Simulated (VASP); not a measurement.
Method: PBE GGA, VASP's PBE PAW potentials (set 64) (plane waves; VASP 6.6.1).

Input for VASP

### POSCAR
```
SnO
1.0
  3.7704460000   0.0000000000   0.0000000000
  0.0000000000   3.6933120000   0.0000000000
  0.0000000000   0.0000000000   4.7863180000
Sn O
2 2
Cart
  1.8852230000   0.0000000000   3.6471743160
  0.0000000000   1.8466560000   1.1391436840
  1.8852230000   1.8466560000   0.0000000000
  0.0871576297   0.0000000000   0.0000000000
```

**INCAR**
```
SYSTEM  =  SnO
PREC  =  Accurate; ENCUT  =  520; LREAL  =  .FALSE.
LASPH  =  .TRUE.
EDIFF  =  1E-6; NELM  =  100; ALGO  =  Normal
LMAXMIX  =  4
ISMEAR  =  0; SIGMA  =  0.05
GGA  =  PE
ISIF  =  2
LWAVE  =  .FALSE.; LCHARG  =  .FALSE.
```

KPOINTS:
```
K-points
0
gamma
5 6 4
0 0 0
```

POTCAR, in this order: Sn_d O (PBE.64 set). Program: vasp_std.

Task: What will the output report for the number of irreducible k-points (NKPTS), number of bands (NBANDS), largest plane-wave count, number of space-group operations, FFT grid (NGX, NGY, NGZ)?

Result: 
```
Quantity                                      Result
--------------------------------------  ------------
number of irreducible k-points (NKPTS)            44
number of bands (NBANDS)                          24
largest plane-wave count                        1812
number of space-group operations                   2
FFT grid (NGX, NGY, NGZ)                28 × 28 × 36
```

The compound is SnO in a distorted litharge structure: the cell is strained so that a and b differ, and one O atom is moved off its site, which lowers the symmetry to Pm. The cell was not relaxed at this level.
